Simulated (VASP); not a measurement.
# Driving VASP from ASE on YS, part 2 of 4

Do ASE scripts that read YS from different structure formats give one answer, and do several routes find one equilibrium volume? All runs use r2SCAN. Left out of this account: 1 further run (self-consistent run: a reference on another mesh). The start is a cell from a database of measured crystal structures.

VASP 6.6.1, plane waves and PAW; the level of theory is named at each step.

So far. Step 2 (Self-consistent run (r2SCAN, through ASE)): The pressure is 2.07 GPa and the largest force 0.000 eV/Å, so the cell is not at a minimum at these settings.

### Step 3. Self-consistent run (r2SCAN, through ASE), try 2

Level of this step: r2SCAN; plane waves and PAW (Y_sv, S) (VASP).

System of this step: YS. It takes space group Fm-3m (No. 225, cubic). Conventional cell: a = 5.487 Å, b = 5.487 Å, c = 5.487 Å, α = 90.00°, β = 90.00°, γ = 90.00°. Y has 6 S at 2.74 Å nearest. Nearest to S lie 6 Y at 2.74 Å. Farther neighbours and most contacts between anions are not listed.

The single point through ASE, with the structure read from a CIF with its space group. The file expands to the conventional cell of 8 atoms, on a 4×4×4 mesh.

The input, run.py:

```python
import numpy as np
from ase.calculators.vasp import Vasp
from ase.io import read
from ase.dft.bandgap import bandgap

atoms = read('YS.cif')

calc = Vasp(
    xc='r2scan',
    pp='PBE',
    prec='Accurate',
    encut=400,
    ediff=1e-06,
    nelm=100,
    ismear=-1,
    sigma=0.05,
    lreal=False,
    algo='Normal',
    lasph=True,
    nbands=42,
    lorbit=11,
    lwave=False,
    lcharg=False,
    kpar=2,
    isif=2,
    pp_version='64',
    setups={'Y': '_sv', 'S': ''},
    kpts=(4, 4, 4),
    gamma=True,
    txt='vasp.out',
)
atoms.calc = calc

print("energy (eV):", round(atoms.get_potential_energy(), 6))
print("Fermi level (eV):", round(calc.get_fermi_level(), 4))
print("forces (eV/A):")
print(np.round(atoms.get_forces(), 4))
print("stress (GPa, Voigt, tension positive):", np.round(atoms.get_stress() * 160.21766, 3))
gap, p1, p2 = bandgap(calc, direct=False)
print("gap on the mesh (eV):", round(gap, 4))
```

The input, YS.cif:

```cif
data_YS
_cell_length_a 5.48730000
_cell_length_b 5.48730000
_cell_length_c 5.48730000
_cell_angle_alpha 90.00000000
_cell_angle_beta 90.00000000
_cell_angle_gamma 90.00000000
_space_group_name_H-M_alt 'Fm-3m'
_space_group_name_Hall '-F 4 2 3'
_space_group_IT_number 225
loop_
_space_group_symop_operation_xyz
'x,y,z'
'-x,-y,-z'
'-y,x,z'
'y,-x,-z'
'-x,-y,z'
'x,y,-z'
'y,-x,z'
'-y,x,-z'
'x,-y,-z'
'-x,y,z'
'-y,-x,-z'
'y,x,z'
'-x,y,-z'
'x,-y,z'
'y,x,-z'
'-y,-x,z'
'z,x,y'
'-z,-x,-y'
'z,-y,x'
'-z,y,-x'
'z,-x,-y'
'-z,x,y'
'z,y,-x'
'-z,-y,x'
'-z,x,-y'
'z,-x,y'
'-z,-y,-x'
'z,y,x'
'-z,-x,y'
'z,x,-y'
'-z,y,x'
'z,-y,-x'
'y,z,x'
'-y,-z,-x'
'x,z,-y'
'-x,-z,y'
'-y,z,-x'
'y,-z,x'
'-x,z,y'
'x,-z,-y'
'-y,-z,x'
'y,z,-x'
'-x,-z,-y'
'x,z,y'
'y,-z,-x'
'-y,z,x'
'x,-z,y'
'-x,z,-y'
'x,y+1/2,z+1/2'
'-x,-y+1/2,-z+1/2'
'-y,x+1/2,z+1/2'
'y,-x+1/2,-z+1/2'
'-x,-y+1/2,z+1/2'
'x,y+1/2,-z+1/2'
'y,-x+1/2,z+1/2'
'-y,x+1/2,-z+1/2'
'x,-y+1/2,-z+1/2'
'-x,y+1/2,z+1/2'
'-y,-x+1/2,-z+1/2'
'y,x+1/2,z+1/2'
'-x,y+1/2,-z+1/2'
'x,-y+1/2,z+1/2'
'y,x+1/2,-z+1/2'
'-y,-x+1/2,z+1/2'
'z,x+1/2,y+1/2'
'-z,-x+1/2,-y+1/2'
'z,-y+1/2,x+1/2'
'-z,y+1/2,-x+1/2'
'z,-x+1/2,-y+1/2'
'-z,x+1/2,y+1/2'
'z,y+1/2,-x+1/2'
'-z,-y+1/2,x+1/2'
'-z,x+1/2,-y+1/2'
'z,-x+1/2,y+1/2'
'-z,-y+1/2,-x+1/2'
'z,y+1/2,x+1/2'
'-z,-x+1/2,y+1/2'
'z,x+1/2,-y+1/2'
'-z,y+1/2,x+1/2'
'z,-y+1/2,-x+1/2'
'y,z+1/2,x+1/2'
'-y,-z+1/2,-x+1/2'
'x,z+1/2,-y+1/2'
'-x,-z+1/2,y+1/2'
'-y,z+1/2,-x+1/2'
'y,-z+1/2,x+1/2'
'-x,z+1/2,y+1/2'
'x,-z+1/2,-y+1/2'
'-y,-z+1/2,x+1/2'
'y,z+1/2,-x+1/2'
'-x,-z+1/2,-y+1/2'
'x,z+1/2,y+1/2'
'y,-z+1/2,-x+1/2'
'-y,z+1/2,x+1/2'
'x,-z+1/2,y+1/2'
'-x,z+1/2,-y+1/2'
'x+1/2,y,z+1/2'
'-x+1/2,-y,-z+1/2'
'-y+1/2,x,z+1/2'
'y+1/2,-x,-z+1/2'
'-x+1/2,-y,z+1/2'
'x+1/2,y,-z+1/2'
'y+1/2,-x,z+1/2'
'-y+1/2,x,-z+1/2'
'x+1/2,-y,-z+1/2'
'-x+1/2,y,z+1/2'
'-y+1/2,-x,-z+1/2'
'y+1/2,x,z+1/2'
'-x+1/2,y,-z+1/2'
'x+1/2,-y,z+1/2'
'y+1/2,x,-z+1/2'
'-y+1/2,-x,z+1/2'
'z+1/2,x,y+1/2'
'-z+1/2,-x,-y+1/2'
'z+1/2,-y,x+1/2'
'-z+1/2,y,-x+1/2'
'z+1/2,-x,-y+1/2'
'-z+1/2,x,y+1/2'
'z+1/2,y,-x+1/2'
'-z+1/2,-y,x+1/2'
'-z+1/2,x,-y+1/2'
'z+1/2,-x,y+1/2'
'-z+1/2,-y,-x+1/2'
'z+1/2,y,x+1/2'
'-z+1/2,-x,y+1/2'
'z+1/2,x,-y+1/2'
'-z+1/2,y,x+1/2'
'z+1/2,-y,-x+1/2'
'y+1/2,z,x+1/2'
'-y+1/2,-z,-x+1/2'
'x+1/2,z,-y+1/2'
'-x+1/2,-z,y+1/2'
'-y+1/2,z,-x+1/2'
'y+1/2,-z,x+1/2'
'-x+1/2,z,y+1/2'
'x+1/2,-z,-y+1/2'
'-y+1/2,-z,x+1/2'
'y+1/2,z,-x+1/2'
'-x+1/2,-z,-y+1/2'
'x+1/2,z,y+1/2'
'y+1/2,-z,-x+1/2'
'-y+1/2,z,x+1/2'
'x+1/2,-z,y+1/2'
'-x+1/2,z,-y+1/2'
'x+1/2,y+1/2,z'
'-x+1/2,-y+1/2,-z'
'-y+1/2,x+1/2,z'
'y+1/2,-x+1/2,-z'
'-x+1/2,-y+1/2,z'
'x+1/2,y+1/2,-z'
'y+1/2,-x+1/2,z'
'-y+1/2,x+1/2,-z'
'x+1/2,-y+1/2,-z'
'-x+1/2,y+1/2,z'
'-y+1/2,-x+1/2,-z'
'y+1/2,x+1/2,z'
'-x+1/2,y+1/2,-z'
'x+1/2,-y+1/2,z'
'y+1/2,x+1/2,-z'
'-y+1/2,-x+1/2,z'
'z+1/2,x+1/2,y'
'-z+1/2,-x+1/2,-y'
'z+1/2,-y+1/2,x'
'-z+1/2,y+1/2,-x'
'z+1/2,-x+1/2,-y'
'-z+1/2,x+1/2,y'
'z+1/2,y+1/2,-x'
'-z+1/2,-y+1/2,x'
'-z+1/2,x+1/2,-y'
'z+1/2,-x+1/2,y'
'-z+1/2,-y+1/2,-x'
'z+1/2,y+1/2,x'
'-z+1/2,-x+1/2,y'
'z+1/2,x+1/2,-y'
'-z+1/2,y+1/2,x'
'z+1/2,-y+1/2,-x'
'y+1/2,z+1/2,x'
'-y+1/2,-z+1/2,-x'
'x+1/2,z+1/2,-y'
'-x+1/2,-z+1/2,y'
'-y+1/2,z+1/2,-x'
'y+1/2,-z+1/2,x'
'-x+1/2,z+1/2,y'
'x+1/2,-z+1/2,-y'
'-y+1/2,-z+1/2,x'
'y+1/2,z+1/2,-x'
'-x+1/2,-z+1/2,-y'
'x+1/2,z+1/2,y'
'y+1/2,-z+1/2,-x'
'-y+1/2,z+1/2,x'
'x+1/2,-z+1/2,y'
'-x+1/2,z+1/2,-y'
loop_
_atom_site_label
_atom_site_type_symbol
_atom_site_symmetry_multiplicity
_atom_site_Wyckoff_symbol
_atom_site_fract_x
_atom_site_fract_y
_atom_site_fract_z
_atom_site_occupancy
Y1 Y 4 b 0.5000000000 0.0000000000 0.0000000000 1
S1 S 4 a 0.0000000000 0.0000000000 0.0000000000 1
```

Potentials, in the order of the species: Y_sv and S (PBE family, release 64).

Launch:

```console
$ export ASE_VASP_COMMAND="mpirun -np 2 vasp_std"
$ python run.py
```

The log of the run:

```text
energy (eV): -131.436146
Fermi level (eV): 7.1025
forces (eV/A):
[[ 0.  0.  0.]
 [ 0. -0. -0.]
 [ 0. -0.  0.]
 [ 0.  0.  0.]
 [ 0. -0.  0.]
 [-0. -0. -0.]
 [ 0. -0. -0.]
 [-0. -0.  0.]]
stress (GPa, Voigt, tension positive): [-2.015 -2.015 -2.015 -0.     0.    -0.   ]
gap on the mesh (eV): 0.0
```

Elapsed: 60 s, on 2 MPI ranks of Intel Xeon Platinum 8488C (Sapphire Rapids), shared host; peak memory 0.45 GiB.

ASE turned this into the INCAR:

```
ENCUT = 400.000000
SIGMA = 0.050000
EDIFF = 1.00e-06
ALGO = Normal
METAGGA = R2SCAN
PREC = Accurate
ISIF = 2
ISMEAR = -1
KPAR = 2
LORBIT = 11
NBANDS = 42
NELM = 100
LASPH = .TRUE.
LCHARG = .FALSE.
LWAVE = .FALSE.
LREAL = .FALSE.
```

ASE turned this into the KPOINTS:

```
KPOINTS created by Atomic Simulation Environment
0
Gamma
4 4 4
0 0 0
```

vasp.out:

```text
[banner, memory and clock lines left out]
running    2 mpi-ranks, on    1 nodes
 distrk:  each k-point on    1 cores,    2 groups
 distr:  one band on    1 cores,    1 groups

 POSCAR found type information on POSCAR Y S
 POSCAR found :  2 types and       8 ions
 [... a notice as in an earlier step ...]

 LDA part: xc-table for (None), standard interpolation
 POSCAR, INCAR and KPOINTS ok, starting setup
 FFT: planning ... GRIDC
 FFT: planning ... GRID_SOFT
 FFT: planning ... GRID
 WAVECAR not read
 entering main loop
       N       E                     dE             d eps       ncg     rms          rms(c)
DAV:   1     0.290007979098E+03    0.29001E+03   -0.29700E+04   840   0.132E+03
DAV:   2    -0.114570139724E+03   -0.40458E+03   -0.39333E+03  1044   0.332E+02
DAV:   3    -0.148467462594E+03   -0.33897E+02   -0.33644E+02  1218   0.712E+01
DAV:   4    -0.151261443200E+03   -0.27940E+01   -0.27882E+01  1320   0.182E+01
DAV:   5    -0.151343423116E+03   -0.81980E-01   -0.81942E-01  1206   0.300E+00    0.549E+01
DAV:   6    -0.131676358732E+03    0.19667E+02   -0.10541E+01  1088   0.155E+01    0.356E+01
DAV:   7    -0.131599888659E+03    0.76470E-01   -0.65676E+00  1004   0.102E+01    0.114E+01
DAV:   8    -0.131459272582E+03    0.14062E+00   -0.96202E-01   942   0.358E+00    0.239E+00
DAV:   9    -0.131449706223E+03    0.95664E-02   -0.12264E-01  1080   0.145E+00    0.505E-01
DAV:  10    -0.131449850214E+03   -0.14399E-03   -0.50611E-03  1054   0.316E-01    0.379E-01
DAV:  11    -0.131449989292E+03   -0.13908E-03   -0.63443E-04  1132   0.138E-01    0.484E-02
DAV:  12    -0.131449994336E+03   -0.50433E-05   -0.40683E-05  1124   0.296E-02    0.323E-02
DAV:  14    -0.131450001637E+03   -0.15489E-05   -0.51887E-06   876   0.124E-02    0.110E-02
DAV:  15    -0.131450001156E+03    0.48151E-06   -0.35991E-07   632   0.328E-03
   1 F= -.13145000E+03 E0= -.13143615E+03  d E =-.277109E-01
```

OUTCAR, selected parts (step 3):

```text
  LATTYP: Found a simple cubic cell.
 ALAT       =     5.4873000000

The static configuration has the point symmetry O_h .

 Found     10 irreducible k-points:

   k-points           NKPTS =     10   k-points in BZ     NKDIM =     10   number of bands    NBANDS=     42

   dimension x,y,z NGX =    36 NGY =   36 NGZ =   36
   dimension x,y,z NGXF=    72 NGYF=   72 NGZF=   72

   ENCUT  =  400.0 eV  29.40 Ry    5.42 a.u.   8.95  8.95  8.95*2*pi/ulx,y,z

   NELECT =      68.0000    total number of electrons

 E-fermi :   7.1025

 k-point     1 :       0.0000    0.0000    0.0000
  band No.  band energies     occupation
    ...
     34       4.7204      2.00000
     35       4.7204      2.00000
     36       6.9364      1.93047
     37       6.9364      1.93047
     38       6.9364      1.93047
     39       7.8100      0.00000
     40       7.8100      0.00000
     41       8.8357      0.00000
     42       9.0807      0.00000

 k-point     2 :       0.2500    0.0000    0.0000
  band No.  band energies     occupation
    ...
     32       2.9479      2.00000
     33       4.9571      2.00000
     34       5.8190      2.00000
     35       5.8190      2.00000
     36       6.4740      1.99999
     37       7.7472      0.00001
     38       7.7472      0.00001
     39       7.9684      0.00000
     40       8.5747      0.00000
     41       8.8601      0.00000
    ...

  Total        2.0776302      2.0776302      2.0776302      0.0000000     -0.0000000     -0.0000000
  in kB       20.1466439     20.1466439     20.1466439      0.0000000     -0.0000000     -0.0000000
  external PRESSURE =      20.1466439 kB  Pullay stress =       0.0000000 kB

  energy-cutoff  :      400.00
  volume of cell :      165.23
      direct lattice vectors                 reciprocal lattice vectors
     5.487300000  0.000000000  0.000000000     0.182238988  0.000000000  0.000000000
     0.000000000  5.487300000  0.000000000     0.000000000  0.182238988  0.000000000
     0.000000000  0.000000000  5.487300000     0.000000000  0.000000000  0.182238988

 POSITION                                       TOTAL-FORCE (eV/Angst)
 -----------------------------------------------------------------------------------
      2.74365      0.00000      0.00000         0.000000      0.000000      0.000000
      0.00000      2.74365      0.00000         0.000000     -0.000000     -0.000000
      0.00000      0.00000      2.74365         0.000000     -0.000000      0.000000
      2.74365      2.74365      2.74365         0.000000      0.000000      0.000000
      0.00000      0.00000      0.00000         0.000000     -0.000000      0.000000
      0.00000      2.74365      2.74365        -0.000000     -0.000000     -0.000000
      2.74365      0.00000      2.74365         0.000000     -0.000000     -0.000000
      2.74365      2.74365      0.00000        -0.000000     -0.000000      0.000000
 -----------------------------------------------------------------------------------
    total drift:                                0.000000     -0.000000     -0.000000

  FREE ENERGIE OF THE ION-ELECTRON SYSTEM (eV)
  ---------------------------------------------------
  free  energy   TOTEN  =      -131.4500011559 eV

  energy  without entropy=     -131.4222902416  energy(sigma->0) =     -131.43614570

 total charge
# of ion       s       p       d       f       tot
--------------------------------------------------
    1        2.140   6.331   1.091   0.066   9.628
    2        2.140   6.331   1.091   0.066   9.628
    3        2.140   6.331   1.091   0.066   9.628
    4        2.140   6.331   1.091   0.066   9.628
    5        1.301   2.512   0.000   0.000   3.813
    6        1.301   2.512   0.000   0.000   3.813
    7        1.301   2.512   0.000   0.000   3.813
    8        1.301   2.512   0.000   0.000   3.813
--------------------------------------------------
tot         13.763  35.370   4.365   0.264  53.762

[... 1 part as in an earlier step ...]

[... 7 further parts left out ...]
```

The k-mesh is coarse for a metal. At this level the cell is under a pressure of 2.0 GPa, so at these settings it is away from equilibrium.

This step gave:

```yaml
scf_cycles: 15
electrons: 68
bands: 42
irreducible_k_points: 10
free_energy_toten: -131.4500 eV
energy_at_zero_smearing: -131.4361 eV
fermi_energy: 7.103 eV
pressure: 2.015 GPa
```

The energy lies -12.72 meV an atom from the first script, since this cell and mesh sample the zone at other points.

[end of part 2 of 4]

[Lines on the potential files, build, host, timing and source positions are cut from VASP's logs without a mark.]

[Logs are printed without paths, hosts, clocks, repeated set-up lines and the standing remarks that a program may print on its own settings, such as how far it seeks lower states.]

[Hosts, paths, dates, database ids (printed as entryN), source tags and the programs' standing remarks are cut or masked in the printed files.]

[A measured line is paired with the nearest computed mode of its activity, which favours agreement.]

[In band tables of VASP the shares of atoms and orbitals are scaled to a sum of 1 inside the atoms' spheres.]
